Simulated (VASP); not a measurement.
Method: optB88-vdW, VASP's PBE PAW potentials (set 64) (plane waves; VASP 6.6.1).

VASP ran on this input.

File POSCAR:
```
BaZrO3
1.0
  4.1900000000   0.0000000000   0.0000000000
  0.0000000000   4.1900000000   0.0000000000
  0.0000000000   0.0000000000   4.1900000000
Ba Zr O
1 1 3
Cartesian
  0.0000000000   0.0000000000   0.0000000000
  2.0950000000   2.0950000000   2.0950000000
  2.0950000000   0.0000000000   2.0950000000
  0.0000000000   2.0950000000   2.0950000000
  2.0950000000   2.0950000000   0.0000000000
```

INCAR:
```
SYSTEM = BaZrO3
PREC = Accurate; ENCUT = 520; LREAL = .FALSE.
LASPH = .TRUE.
EDIFF = 1E-6; NELM = 100; ALGO = Normal
LMAXMIX = 4
ISMEAR = 0; SIGMA = 0.05
GGA = BO; LUSE_VDW = .TRUE.; AGGAC = 0.0
PARAM1 = 0.1833333333; PARAM2 = 0.22
IBRION = 2; NSW = 60; ISIF = 3
EDIFFG = -0.02
LWAVE = .FALSE.; LCHARG = .FALSE.
```

### KPOINTS
```
Automatic mesh
0
G
  5 5 5
```

POTCAR, in this order: Ba_sv Zr_sv O (PBE.64 set). Program: vasp_std.

The run wrote:

OSZICAR:
```
       N       E                     dE             d eps       ncg     rms          rms(c)
DAV:   1     0.343350287499E+03    0.34335E+03   -0.22567E+04   480   0.164E+03
DAV:   2    -0.205938127331E+02   -0.36394E+03   -0.35573E+03   632   0.397E+02
DAV:   3    -0.406709894389E+02   -0.20077E+02   -0.20059E+02   768   0.930E+01
DAV:   4    -0.411972294859E+02   -0.52624E+00   -0.52617E+00   696   0.116E+01
DAV:   5    -0.412084633936E+02   -0.11234E-01   -0.11234E-01   680   0.121E+00    0.304E+01
DAV:   6    -0.329309980916E+02    0.82775E+01   -0.52191E+01   592   0.467E+01    0.135E+01
DAV:   7    -0.329369005752E+02   -0.59025E-02   -0.37229E+00   712   0.112E+01    0.793E+00
DAV:   8    -0.329185198208E+02    0.18381E-01   -0.35536E-01   624   0.491E+00    0.715E-01
DAV:   9    -0.329156251049E+02    0.28947E-02   -0.66504E-02   656   0.150E+00    0.454E-01
DAV:  10    -0.329172670318E+02   -0.16419E-02   -0.16610E-02   648   0.115E+00    0.254E-01
DAV:  11    -0.329167945142E+02    0.47252E-03   -0.28440E-03   624   0.450E-01    0.408E-02
DAV:  12    -0.329168315322E+02   -0.37018E-04   -0.14472E-04   624   0.966E-02    0.336E-02
DAV:  13    -0.329168332620E+02   -0.17298E-05   -0.20020E-05   712   0.362E-02    0.390E-03
DAV:  14    -0.329168335573E+02   -0.29527E-06   -0.21078E-06   512   0.103E-02
   1 F= -.32916834E+02 E0= -.32916834E+02  d E =-.329168E+02
       N       E                     dE             d eps       ncg     rms          rms(c)
DAV:   1    -0.335646225275E+02   -0.64779E+00   -0.20649E+01   528   0.386E+01    0.824E+00
DAV:   2    -0.330284576396E+02    0.53616E+00   -0.27575E+00   576   0.106E+01    0.318E+00
DAV:   3    -0.329133189388E+02    0.11514E+00   -0.35279E-01   616   0.446E+00    0.888E-01
DAV:   4    -0.329028783878E+02    0.10441E-01   -0.13431E-01   760   0.198E+00    0.643E-01
DAV:   5    -0.329060659856E+02   -0.31876E-02   -0.50572E-03   648   0.425E-01    0.368E-01
DAV:   6    -0.329089507290E+02   -0.28847E-02   -0.71586E-03   792   0.471E-01    0.643E-02
DAV:   7    -0.329090552404E+02   -0.10451E-03   -0.71866E-04   680   0.143E-01    0.366E-02
DAV:   8    -0.329090721582E+02   -0.16918E-04   -0.10667E-04   624   0.645E-02    0.773E-03
DAV:   9    -0.329090725896E+02   -0.43140E-06   -0.63118E-06   624   0.145E-02
   2 F= -.32909073E+02 E0= -.32909073E+02  d E =0.776097E-02
       N       E                     dE             d eps       ncg     rms          rms(c)
DAV:   1    -0.331372526011E+02   -0.22818E+00   -0.61578E+00   528   0.210E+01    0.456E+00
DAV:   2    -0.329709044074E+02    0.16635E+00   -0.79576E-01   560   0.575E+00    0.166E+00
DAV:   3    -0.329390198159E+02    0.31885E-01   -0.10214E-01   648   0.245E+00    0.433E-01
DAV:   4    -0.329367910230E+02    0.22288E-02   -0.29444E-02   792   0.903E-01    0.345E-01
DAV:   5    -0.329378090459E+02   -0.10180E-02   -0.11948E-03   672   0.210E-01    0.180E-01
DAV:   6    -0.329385444369E+02   -0.73539E-03   -0.18891E-03   744   0.221E-01    0.370E-02
DAV:   7    -0.329385826938E+02   -0.38257E-04   -0.12891E-04   648   0.655E-02    0.156E-02
DAV:   8    -0.329385848599E+02   -0.21661E-05   -0.33205E-05   584   0.335E-02    0.488E-03
DAV:   9    -0.329385850083E+02   -0.14841E-06   -0.16173E-06   440   0.827E-03
   3 F= -.32938585E+02 E0= -.32938585E+02  d E =-.217515E-01
```

### OUTCAR
```
------------------------ aborting loop because EDIFF is reached ----------------------------------------
  FORCE on cell =-STRESS in cart. coord.  units (eV):
  Direction    XX          YY          ZZ          XY          YZ          ZX
  --------------------------------------------------------------------------------------
  Total       -0.0068317     -0.0068317     -0.0068317      0.0000000      0.0000000      0.0000000
  in kB       -0.1452499     -0.1452499     -0.1452499      0.0000000      0.0000000      0.0000000
  external PRESSURE =      -0.1452499 kB  Pullay stress =       0.0000000 kB
  volume of cell :       75.36
      direct lattice vectors                 reciprocal lattice vectors
     4.223849068 -0.000000000  0.000000000     0.236750884  0.000000000 -0.000000000
    -0.000000000  4.223849068  0.000000000     0.000000000  0.236750884 -0.000000000
     0.000000000  0.000000000  4.223849068    -0.000000000 -0.000000000  0.236750884
 POSITION                                       TOTAL-FORCE (eV/Angst)
 -----------------------------------------------------------------------------------
      0.00000      0.00000      0.00000        -0.000000     -0.000000      0.000000
      2.11192      2.11192      2.11192         0.000000      0.000000      0.000000
      2.11192      0.00000      2.11192        -0.000000      0.000000      0.000000
      0.00000      2.11192      2.11192         0.000000      0.000000      0.000000
      2.11192      2.11192      0.00000        -0.000000     -0.000000      0.000000
 -----------------------------------------------------------------------------------
    total drift:                                0.000000     -0.000000     -0.000000
  FREE ENERGIE OF THE ION-ELECTRON SYSTEM (eV)
  ---------------------------------------------------
  free  energy   TOTEN  =       -32.9385850083 eV

  energy  without entropy=      -32.9385850083  energy(sigma->0) =      -32.93858501

 reached required accuracy - stopping structural energy minimisation
```
(Selected blocks of OUTCAR.)

File CONTCAR:
```
BaZrO3
   1.00000000000000
     4.2238490677772775   -0.0000000000000000    0.0000000000000000
    -0.0000000000000000    4.2238490677772775    0.0000000000000000
     0.0000000000000000    0.0000000000000000    4.2238490677772775
  Ba              Zr              O
     1     1     3
Direct
     0.0000000000000000    0.0000000000000000    0.0000000000000000
     0.5000000000000000    0.5000000000000000    0.5000000000000000
     0.5000000000000000    0.0000000000000000    0.5000000000000000
     0.0000000000000000    0.5000000000000000    0.5000000000000000
     0.5000000000000000    0.5000000000000000    0.0000000000000000
```

**OUTCAR**
```
 val. band max:        3.3373510766   @ k =   0.4000   0.4000   0.4000

 cond. band min:       6.6292877592   @ k =   0.0000   0.0000   0.0000


 Fermi energy:         3.6715766735

 k-point     1 :       0.0000    0.0000    0.0000
  band No.  band energies     occupation
      1     -43.7815      2.00000
      2     -21.9527      2.00000
      3     -21.8902      2.00000
      4     -21.8902      2.00000
      5     -21.8902      2.00000
      6     -12.7898      2.00000
      7     -12.4879      2.00000
      8     -12.4879      2.00000
      9      -7.0450      2.00000
     10      -7.0450      2.00000
     11      -7.0450      2.00000
     12       1.9670      2.00000
     13       1.9670      2.00000
     14       1.9670      2.00000
     15       2.4917      2.00000
     16       2.4917      2.00000
     17       2.4917      2.00000
     18       3.1905      2.00000
     19       3.1905      2.00000
     20       3.1905      2.00000
     21       6.6293      0.00000
     22       6.6293      0.00000
     23       6.6293      0.00000
     24       8.1320      0.00000

 k-point     2 :       0.2000    0.0000    0.0000
  band No.  band energies     occupation
      1     -43.7805      2.00000
      2     -22.0732      2.00000
      3     -21.8882      2.00000
      4     -21.8882      2.00000
      5     -21.8270      2.00000
      6     -12.8028      2.00000
      7     -12.4806      2.00000
      8     -12.2488      2.00000
      9      -7.0228      2.00000
     10      -7.0228      2.00000
     11      -6.9801      2.00000
     12       1.3412      2.00000
     13       1.8538      2.00000
     14       1.8538      2.00000
     15       2.1753      2.00000
     16       2.1753      2.00000
     17       2.2378      2.00000
     18       2.4102      2.00000
     19       3.0773      2.00000
     20       3.0773      2.00000
     21       6.7551      0.00000
     22       7.4207      0.00000
     23       7.4207      0.00000
     24       8.7018      0.00000
...
```

Energy and stress use the plane-wave basis of the starting cell. Unless said otherwise, spin-orbit coupling is left out, though it shifts the bands of the heavy elements here.

The compound is BaZrO3 in the cubic perovskite structure. This run relaxes it. The band edges are the extremes on the 5×5×5 mesh, which misses the zone corner R (0.5, 0.5, 0.5), so the true valence band maximum can lie there and higher. Symmetry was kept, so distortions that lower it aren't found.
